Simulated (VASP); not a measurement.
Method: LDA (Ceperley-Alder, Perdew-Zunger), VASP's LDA PAW potentials (set 64) (plane waves; VASP 6.6.1).

VASP ran on this input.

File KPOINTS:
```
Automatic
0
G
  8 8 8
```

INCAR:
```
ALGO=Normal
PREC=Accurate
ISIF=3   ! ions, shape and volume
IBRION=2   ! conjugate gradients
PSTRESS=200   ! kbar
ISMEAR=0   ! Gaussian
LWAVE=.FALSE.
LMAXMIX=4   ! l cut-off of mixed one-centre charges
LREAL=.FALSE.   ! projection in real space or not
ENCUT=500   ! plane-wave cut-off (eV)
NSW=40
SIGMA=0.05
LASPH=.TRUE.   ! aspherical one-centre terms
EDIFFG=-0.02   ! ionic stop
EDIFF=1E-6   ! SCF stop (eV)
LCHARG=.FALSE.
SYSTEM=TlCl
NELM=100
```

POSCAR:
```
TlCl
1
    3.3787100008     0.0000000000     0.0000000000
   -0.0000000000     3.3787100008     0.0000000000
    0.0000000000     0.0000000000     3.3787100008
Tl Cl
1 1
Direct
  0.0000000000   0.0000000000   0.0000000000
  0.5000000000   0.5000000000   0.5000000000
```

POTCAR, in this order: Tl_d Cl (LDA.64 set). Program: vasp_std.

Unless said otherwise, spin-orbit coupling is left out, though it shifts the bands of the heavy elements here.

Predict the energy per atom (σ→0, without the pressure–volume term) and band gap (on the k-mesh).

energy per atom (σ→0): -3.218 eV/atom
band gap (on the k-mesh): 0.14 eV

File OSZICAR:
```
...
DAV:   6    -0.644894217739E+01    0.17960E+00   -0.37732E-01  1034   0.494E+00    0.542E+00
DAV:   7    -0.643769910640E+01    0.11243E-01   -0.91603E-02  1106   0.215E+00    0.191E+00
DAV:   8    -0.643563973589E+01    0.20594E-02   -0.14477E-02  1016   0.102E+00    0.101E-01
DAV:   9    -0.643552422898E+01    0.11551E-03   -0.63245E-04  1112   0.237E-01    0.418E-02
DAV:  10    -0.643551914801E+01    0.50810E-05   -0.14743E-04  1040   0.100E-01    0.200E-02
DAV:  11    -0.643551824623E+01    0.90178E-06   -0.15036E-05  1100   0.309E-02    0.110E-02
DAV:  12    -0.643551840639E+01   -0.16016E-06   -0.72593E-07   652   0.852E-03
   1 F= -.16207859E+01 E0= -.16207623E+01  d E =-.162079E+01
```

The compound is TlCl in the CsCl type structure. It was relaxed first under an external pressure of 20 GPa. F and E0 in the log's last line include the pressure–volume term.
